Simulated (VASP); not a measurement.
All values below come from PBEsol GGA, VASP's PBE PAW potentials (set 64) (plane waves; VASP).

A VASP calculation is set up with these files.

**INCAR**
```
! general
SYSTEM  =  B
PREC    =  Accurate
ENCUT   =  650   ! plane-wave cut-off (eV)
LREAL   =  F   ! projection in real space or not
LASPH   =  T

! electronic loop
EDIFF   =  1E-7   ! SCF stop (eV)
NELM    =  100
ALGO    =  Normal

! smearing
ISMEAR  =  1
SIGMA   =  0.1   ! width (eV)

! functional
GGA     =  PS   ! PBEsol

! ions
IBRION  =  6   ! finite differences
NSW     =  1
ISIF    =  3   ! ions, shape and volume
POTIM   =  0.015   ! step
NFREE   =  2

! output
LWAVE   =  F
LCHARG  =  F
```

File POSCAR:
```
B
1
    1.1808429534     0.6817602502     2.6069727576
   -1.1808429534     0.6817602502     2.6069727576
   -0.0000000000    -1.3635205003     2.6069727576
B
2
Direct
  0.2500479937   0.2500479937   0.2500479937
  0.7499520063   0.7499520063   0.7499520063
```

### KPOINTS
```
kpoints
0
gamma
 16 16 16
0 0 0
```

POTCAR, in this order: B (PBE.64 set). Program: vasp_std.

Output of the run:

### OUTCAR
```


 TOTAL ELASTIC MODULI (kBar)
 Direction    XX          YY          ZZ          XY          YZ          ZX
 --------------------------------------------------------------------------------
 XX         577.2372   4180.1938   1914.4745      0.0000   1308.9010     -0.0000
 YY        4180.1938    577.2380   1914.4759     -0.0000  -1308.9019      0.0000
 ZZ        1914.4745   1914.4759   6192.2278     -0.0000      0.0000      0.0000
 XY           0.0000     -0.0000     -0.0000  -1801.4781     -0.0000   1308.9008
 YZ        1308.9010  -1308.9019      0.0000     -0.0000   2442.3176      0.0000
 ZX          -0.0000      0.0000      0.0000   1308.9008      0.0000   2442.3160
 --------------------------------------------------------------------------------
```
(Selected blocks of OUTCAR.)

Finite-difference elastic constants of metals are sensitive to mesh and smearing; shear constants can be off by tens of GPa.

The structure was generated: B was put into the A7 type (R-3m), which need not be its known phase. It was relaxed first, and ended almost at x = 1/4, where A7 turns into a rhombohedral lattice with one atom per cell and six equal neighbours. The negative XY shear modulus shows that this structure is mechanically unstable, so these are not the elastic constants of a real phase of boron.
